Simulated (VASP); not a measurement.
Data:

```xyz
2
Lattice="0.0000 2.4489 2.4489 2.4489 0.0000 2.4489 2.4489 2.4489 0.0000" Properties=species:S:1:pos:R:3 pbc="T T T"
Eu     0.0000     0.0000     0.0000
O      2.4489     2.4489     2.4489
```

These are PBEsol GGA, VASP's PBE PAW potentials (set 64) (plane waves; VASP 6.6.1) values and carry that method's errors. Numerical set-up: 600 eV cut-off, 8×8×8 Γ-centred mesh, Gaussian smearing of 0.050 eV, potentials Eu_2 O.

The 4f electrons are frozen in the core of the lanthanide potential, so 4f levels, which can set the real gap, and their magnetism are missing. With this potential the relaxed cell is also clearly smaller than that of real EuO, so the elastic constants come out too stiff.

Stress in GPa, positive for a compressed cell; the cube axes lie along x, y and z, and the ions stay on their sites.

| strain | σxx | σyy | σzz |
|---|---|---|---|
| none | -0.12 | -0.12 | -0.12 |
| εzz = +1.5 % | -0.85 | -0.85 | -3.93 |
| εxx = -0.5 %, εyy = -0.5 % | 1.61 | 1.61 | 0.40 |
| εxx = +1.5 %, εyy = +1.5 % | -4.58 | -4.58 | -1.59 |

Task: Fit C11 and C12 to these rows, and predict the stress for εxx = +4.0 %.

Result: Least squares on Δσ_i = −C11 ε_i − C12 (ε_j + ε_k) over all components shown gives C11 = 253 GPa and C12 = 49 GPa, and so σxx, σyy, σzz = -10.26, -2.08, -2.08 GPa. The run gave -8.77, -1.96, -1.96 GPa; the difference holds the non-linear terms and numerical noise.

Left out are shears, moved atoms, failed runs and, from the fit, strains over 2.5 %.

The compound is EuO in the rock salt structure.
